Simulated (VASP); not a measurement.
**LaN in VASP 6.6.1, relaxation**

INCAR

```
LASPH = .TRUE.
LWAVE = .FALSE.
EDIFFG = 0.001
GGA = CA
ISIF = 3
SIGMA = 0.02
ISMEAR = -1
NELM = 52
LCHARG = .FALSE.
PREC = Accurate
ENCUT = 600
EDIFF = 1E-7
IBRION = 2
NSW = 40
LREAL = .FALSE.
NBANDS = 15
```

KPOINTS

```
KPOINTS created by Atomic Simulation Environment
0
Gamma
8 8 8
0 0 0
```

POSCAR

```
La N
 1.0000000000000000
     0.0000000000000000    2.8064594199353388    2.8064594199353388
     2.8064594199353388    0.0000000000000000    2.8064594199353388
     2.8064594199353388    2.8064594199353388    0.0000000000000000
 La  N
   1   1
Cartesian
  0.0000000000000000  0.0000000000000000 -0.0000000000000000
  1.4032297099676694  1.4032297099676694  1.4032297099676694
```

The recommended LDA PAW datasets give the neutral cell 16 valence electrons.

Command

```
mpirun -np 1 vasp_std
```

Task: How does this run end, and what does it give?

Result: It converged. Results: relaxed cell vector lengths 3.892, 3.892, 3.892 Å; relaxed cell volume 41.69 Å³.

OSZICAR

```
N       E                     dE             d eps       ncg     rms          rms(c)
DAV:   1     0.143060391678E+03    0.14306E+03   -0.66545E+03   886   0.170E+03
DAV:   2     0.575375001916E+00   -0.14249E+03   -0.12635E+03  1140   0.227E+02
DAV:   3    -0.202061031704E+02   -0.20781E+02   -0.19693E+02  1214   0.120E+02
DAV:   4    -0.209020108541E+02   -0.69591E+00   -0.69220E+00  1488   0.198E+01
DAV:   5    -0.209469416566E+02   -0.44931E-01   -0.44921E-01  1209   0.462E+00    0.104E+01
DAV:   6    -0.177733388387E+02    0.31736E+01   -0.33827E+01  1494   0.315E+01    0.607E+00
DAV:   7    -0.173149326499E+02    0.45841E+00   -0.33333E+00  1548   0.145E+01    0.244E+00
DAV:   8    -0.172495537671E+02    0.65379E-01   -0.26080E-01  1494   0.403E+00    0.629E-01
DAV:   9    -0.172466703145E+02    0.28835E-02   -0.27370E-02  1574   0.133E+00    0.315E-01
DAV:  10    -0.172469285400E+02   -0.25823E-03   -0.32498E-03  1498   0.465E-01    0.718E-02
...
DAV:   2    -0.173195121318E+02    0.12824E+00   -0.41003E-01  1552   0.804E+00    0.932E-01
DAV:   3    -0.172897255652E+02    0.29787E-01   -0.14161E-01  1517   0.399E+00    0.297E-01
DAV:   4    -0.172889082143E+02    0.81735E-03   -0.90749E-03  1308   0.633E-01    0.156E-01
DAV:   5    -0.172889622490E+02   -0.54035E-04   -0.92635E-04  1682   0.195E-01    0.110E-01
DAV:   6    -0.172890575258E+02   -0.95277E-04   -0.80844E-04  1662   0.280E-01    0.251E-02
DAV:   7    -0.172890528634E+02    0.46623E-05   -0.11398E-04  1490   0.825E-02    0.145E-02
DAV:   8    -0.172890539163E+02   -0.10528E-05   -0.86153E-06  1407   0.202E-02    0.106E-02
DAV:   9    -0.172890526226E+02    0.12937E-05   -0.44024E-06  1311   0.120E-02    0.335E-03
DAV:  10    -0.172890527078E+02   -0.85188E-07   -0.87003E-07  1478   0.781E-03
   3 F= -.17289053E+02 E0= -.17289053E+02  d E =-.421844E-01
```

Standard output (part)

```
POSCAR found type information on POSCAR LaN
 POSCAR found :  2 types and       2 ions
 LDA part: xc-table for (Slater(with rela. corr.)+CA(PZ))
 , standard interpolation
 POSCAR, INCAR and KPOINTS ok, starting setup
 WAVECAR not read
 entering main loop
 curvature:   0.00 expect dE= 0.000E+00 dE for cont linesearch  0.000E+00
 search vector abs. value=  0.144E+00
 bond charge predicted
 trial-energy change:   -0.016247  1 .order   -0.012376   -0.143904    0.119153
 bond charge predicted
 curvature:  -0.27 expect dE=-0.168E-05 dE for cont linesearch -0.168E-05
 trial: gam=-0.00649 g(F)=  0.508E-48 g(S)=  0.614E-05 ort = 0.940E-03 (trialstep = 0.914E+00)
 search vector abs. value=  0.362E-09
 reached required accuracy - stopping structural energy minimisation
```

```csv
ionic step,ΔE (meV/atom),volume (Å³),largest force (eV/Å),pressure (GPa),electronic steps
1,0.0,44.21,0.000,-5.11,15
2,-8.1,39.85,0.000,4.69,11
3,-21.1,41.69,0.000,-0.04,10
```

On sound settings the LDA relaxation ends at 41.69 Å³.

Timing: the VASP run behind this (2 atoms in its input) took 65 s on one MPI rank of Intel Xeon Platinum 8488C. The host was shared with other jobs.
